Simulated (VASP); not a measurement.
# ZrPbO3 (Pm-3m) in VASP: single point with PBEsol

Aim: the single point of ZrPbO3 with PBEsol.

All numbers are computed with VASP 6.6.1; they aren't measurements. Logs are shortened: lines on timing, memory, paths and dates and some standing lists are left out, and cuts for length are marked.

## 1. The cell of the first run

The structure is cubic, space group Pm-3m (No. 221). The conventional cell has a = 4.148 Å, b = 4.148 Å, c = 4.148 Å, α = 90.00°, β = 90.00°, γ = 90.00°. Pb (site symmetry m-3m) has 12 O at 2.93 Å and 8 Zr at 3.59 Å within 3.9 Å. Within 2.7 Å of Zr (site symmetry m-3m) lie 6 O at 2.07 Å. Within 2.7 Å of O (site symmetry 4/mmm) lie 2 Zr at 2.07 Å.

## 2. Single point, PBEsol

Input file INCAR:

```
SYSTEM = ZrPbO3
  PREC = Accurate
  ENCUT = 600
  EDIFF = 1E-6
  ISMEAR = 0
  SIGMA = 0.02
  LREAL = .False.
  LASPH = .True.
  NELM = 120
  ALGO = Normal
  ISIF = 2
  LWAVE = .False.
  LCHARG = .True.
  GGA = PS
  LELF = .True.
  LVHAR = .True.
  NBANDS = 30
  GGA_COMPAT = .False.
```

Input file KPOINTS:

```
regular mesh
0
Gamma
  6 6 6
  0 0 0
```

Input file POSCAR:

```
ZrPbO3
1.0
    4.1480991933      0.0000000000      0.0000000000
    0.0000000000      4.1480991933      0.0000000000
    0.0000000000      0.0000000000      4.1480991933
Pb Zr O
1 1 3
Direct
    0.0000000000      0.0000000000      0.0000000000
    0.5000000000      0.5000000000      0.5000000000
    0.5000000000      0.5000000000      0.0000000000
    0.0000000000      0.5000000000      0.5000000000
    0.5000000000      0.0000000000      0.5000000000
```

Potentials or basis: VASP PAW PBE potentials, release 64 (Pb_d, Zr_sv, O).

Run with:

```
$ cat potpaw_PBE.64/Pb_d/POTCAR potpaw_PBE.64/Zr_sv/POTCAR potpaw_PBE.64/O/POTCAR > POTCAR
$ mpirun -np 1 vasp_std > vasp.out
```

OUTCAR:

```text
SYSTEM = ZrPbO3
   PREC = Accurate
   ENCUT = 600
   EDIFF = 1E-6
   ISMEAR = 0
   LREAL = .False.
   LASPH = .True.
   NELM = 120
   ISIF = 2
   GGA = PS

 ion  position               nearest neighbor table
   1  0.000  0.000  0.000-   3 2.93   4 2.93   5 2.93   4 2.93   5 2.93   3 2.93   4 2.93   4 2.93
                             3 2.93   5 2.93   5 2.93   3 2.93   2 3.59   2 3.59   2 3.59   2 3.59
   2  0.500  0.500  0.500-   3 2.07   4 2.07   5 2.07   3 2.07   5 2.07   4 2.07   1 3.59   1 3.59
                             1 3.59   1 3.59   1 3.59   1 3.59   1 3.59   1 3.59
   3  0.500  0.500  0.000-   2 2.07   2 2.07   1 2.93   1 2.93   1 2.93   1 2.93
   4  0.000  0.500  0.500-   2 2.07   2 2.07   1 2.93   1 2.93   1 2.93   1 2.93
   5  0.500  0.000  0.500-   2 2.07   2 2.07   1 2.93   1 2.93   1 2.93   1 2.93

  LATTYP: Found a simple cubic cell.
 ALAT       =     4.1480991933

  Lattice vectors:

 A1 = (   4.1480991933,   0.0000000000,   0.0000000000)
 A2 = (   0.0000000000,   4.1480991933,   0.0000000000)
 A3 = (   0.0000000000,   0.0000000000,   4.1480991933)

Analysis of symmetry for initial positions (statically):
=====================================================================
 Subroutine PRICEL returns:
 Original cell was already a primitive cell.

 Routine SETGRP: Setting up the symmetry group for a
 simple cubic supercell.

 Subroutine GETGRP returns: Found 48 space group operations
 (whereof 48 operations were pure point group operations)
 out of a pool of 48 trial point group operations.

The static configuration has the point symmetry O_h .

Analysis of symmetry for dynamics (positions and initial velocities):
=====================================================================
 Subroutine PRICEL returns:
 Original cell was already a primitive cell.

 Routine SETGRP: Setting up the symmetry group for a
 simple cubic supercell.

 Subroutine GETGRP returns: Found 48 space group operations
 (whereof 48 operations were pure point group operations)
 out of a pool of 48 trial point group operations.

The dynamic configuration has the point symmetry O_h .

 Subroutine INISYM returns: Found 48 space group operations
 (whereof 48 operations are pure point group operations),
 and found     1 'primitive' translations

----------------------------------------------------------------------------------------

                                     Primitive cell

  volume of cell :      71.3752
[... 91 lines left out ...]
   LREAL  =      F    real-space projection
   EDIFFG = 0.1E-04   stopping-criterion for IOM
   NSW    =      0    number of steps for IOM
   IBRION =     -1    ionic relax: 0-MD 1-quasi-New 2-CG
   NFREE  =      0    steps in history (QN), initial steepest desc. (CG)
   ISIF   =      2    stress and relaxation
   ISYM   =      2    0-nonsym 1-usesym 2-fastsym
   POTIM  = 0.5000    time-step for ionic-motion
   TEBEG  =    0.0;   TEEND  =   0.0 temperature during run
   PSTRESS=    0.0 pullay stress
   NELECT =      44.0000    total number of electrons
   NUPDOWN=      -1.0000    fix difference up-down
   EMIN   =  10.00;   EMAX   =-10.00  energy-range for DOS
   EFERMI =   0.00;   METHOD = LEGACY
   ISMEAR =     0;   SIGMA  =   0.02  broadening in eV -4-tet -1-fermi 0-gaus
   EFERMI_NEDOS =   21; number of points for ismear=-14 and -15
   IALGO  =     38    algorithm
   IMIX   =      4    mixing-type and parameters
     AMIX     =   0.40;   BMIX     =  1.00
     AMIX_MAG =   1.60;   BMIX_MAG =  1.00
  volume/ion in A,a.u.               =      14.28        96.33
  Fermi-wavevector in a.u.,A,eV,Ry     =   1.393296  2.632947 26.412617  1.941273
  Thomas-Fermi vector in A             =   2.516955
   LORBIT       =      0    0 simple, 1 ext, 2 COOP (PROOUT), +10 PAW based schemes
   GGA     = PS    functional components
   LHFCALC =     F    Hartree Fock is set to
   AEXX    =    0.0000 exact exchange contribution
   IVDW    =     0    specifies the selected vdW correction
   LEPSILON=     F    determine dielectric tensor
   LRPA    =     F    only Hartree local field effects (RPA)
 non-spin polarized calculation
 Gauss-broadening in eV      SIGMA  =   0.02
  energy-cutoff  :      600.00
  volume of cell :       71.38
 maximum number of plane-waves:      2408
 NGX is ok and might be reduce to    36
   NGX = 17   NGY = 17   NGZ = 17

 number of electron      43.9999993 magnetization

 Free energy of the ion-electron system (eV)
  ---------------------------------------------------
  ext. energy  EPLUGINS =         0.00000000
  ---------------------------------------------------
  free energy    TOTEN  =       -41.10135118 eV

  energy without entropy =      -41.10135118  energy(sigma->0) =      -41.10135118

 E-fermi :   5.5243     XC(G=0): -11.2540

 val. band max:        5.3552247430   @ k =   0.5000   0.5000   0.0000
 cond. band min:       7.6705141239   @ k =   0.5000   0.0000   0.0000
 fundamental gap:      2.3152893809
 Fermi energy:         5.5242740953

 k-point     1 :       0.0000    0.0000    0.0000
  band No.  band energies     occupation
      1     -41.4183      2.00000
      2     -19.6541      2.00000
      3     -19.6541      2.00000
      4     -19.6541      2.00000
      5     -11.3662      2.00000
      6     -10.9559      2.00000
[... 649 lines left out ...]
     29      15.8042      0.00000
     30      15.8042      0.00000

------------------------ aborting loop because EDIFF is reached ----------------------------------------

  FORCE on cell =-STRESS in cart. coord.  units (eV):
  Direction    XX          YY          ZZ          XY          YZ          ZX
  --------------------------------------------------------------------------------------
  -------------------------------------------------------------------------------------
  Total       -0.3259831     -0.3259831     -0.3259831      0.0000000      0.0000000     -0.0000000
  in kB       -7.3174255     -7.3174255     -7.3174255      0.0000000      0.0000000     -0.0000000
  external PRESSURE =      -7.3174255 kB  Pullay stress =       0.0000000 kB

 VOLUME and BASIS-vectors are now :
 -----------------------------------------------------------------------------
  energy-cutoff  :      600.00
  volume of cell :       71.38
      direct lattice vectors                 reciprocal lattice vectors
     4.148099193  0.000000000  0.000000000     0.241074274  0.000000000  0.000000000
     0.000000000  4.148099193  0.000000000     0.000000000  0.241074274  0.000000000
     0.000000000  0.000000000  4.148099193     0.000000000  0.000000000  0.241074274

 POSITION                                       TOTAL-FORCE (eV/Angst)
 -----------------------------------------------------------------------------------
      0.00000      0.00000      0.00000         0.000000      0.000000      0.000000
      2.07405      2.07405      2.07405         0.000000      0.000000      0.000000
      2.07405      2.07405      0.00000         0.000000      0.000000      0.000000
      0.00000      2.07405      2.07405         0.000000      0.000000      0.000000
      2.07405      0.00000      2.07405         0.000000      0.000000      0.000000
 -----------------------------------------------------------------------------------
    total drift:                                0.000000      0.000000      0.000000

  FREE ENERGIE OF THE ION-ELECTRON SYSTEM (eV)
  ---------------------------------------------------
  free  energy   TOTEN  =       -41.1013511754 eV

  energy  without entropy=      -41.1013511754  energy(sigma->0) =      -41.10135118
```

OSZICAR:

```text
N       E                     dE             d eps       ncg     rms          rms(c)
DAV:   1     0.552671778774E+03    0.55267E+03   -0.24266E+04  1200   0.183E+03
DAV:   2     0.178043069637E+02   -0.53487E+03   -0.50164E+03  1324   0.505E+02
DAV:   3    -0.444284868233E+02   -0.62233E+02   -0.60719E+02  1614   0.172E+02
DAV:   4    -0.487200224588E+02   -0.42915E+01   -0.42819E+01  2032   0.352E+01
DAV:   5    -0.488202975994E+02   -0.10028E+00   -0.10024E+00  1616   0.464E+00    0.304E+01
DAV:   6    -0.414056112681E+02    0.74147E+01   -0.35823E+01  1586   0.391E+01    0.121E+01
DAV:   7    -0.411903947909E+02    0.21522E+00   -0.28753E+00  1516   0.102E+01    0.960E+00
DAV:   8    -0.411258439498E+02    0.64551E-01   -0.60919E-01  1638   0.744E+00    0.414E+00
DAV:   9    -0.411007011082E+02    0.25143E-01   -0.12057E-01  1656   0.244E+00    0.400E-01
DAV:  10    -0.411019966279E+02   -0.12955E-02   -0.10371E-02  1564   0.118E+00    0.696E-01
DAV:  11    -0.411013296572E+02    0.66697E-03   -0.24826E-03  1476   0.659E-01    0.308E-02
DAV:  12    -0.411013494729E+02   -0.19816E-04   -0.16803E-04  1740   0.842E-02    0.274E-02
DAV:  13    -0.411013516117E+02   -0.21388E-05   -0.12307E-05  1654   0.288E-02    0.226E-03
DAV:  14    -0.411013511754E+02    0.43629E-06   -0.71475E-07   984   0.677E-03
   1 F= -.41101351E+02 E0= -.41101351E+02  d E =-.148289E-34
```

stdout:

```text
POSCAR found type information on POSCAR PbZrO
 POSCAR found :  3 types and       5 ions
 scaLAPACK will be used
 -----------------------------------------------------------------------------
|                                                                             |
|                                                                             |
|     You enforced a specific xc type in the INCAR file but a different       |
|     I HOPE YOU KNOW WHAT YOU ARE DOING!                                     |
|                                                                             |
 -----------------------------------------------------------------------------

 LDA part: xc-table for (Slater+PW92), standard interpolation
 POSCAR, INCAR and KPOINTS ok, starting setup
 FFT: planning ... GRIDC
 FFT: planning ... GRID_SOFT
 FFT: planning ... GRID
 WAVECAR not read
 entering main loop
```

Run time: 1.7 min. Hardware: 1 thread of Intel Xeon 8259CL, shared host; peak memory 0.23 GiB.

Results:

```
Free energy            : -41.1014 eV
Pressure               : -0.7 GPa
Band gap on the k mesh : 2.32 eV (least direct gap 2.35 eV)
```

Caveat: the PAW data sets were made with another functional, which shifts forces and pressure a little; spin-orbit coupling is left out, which moves the levels of the heavy elements.
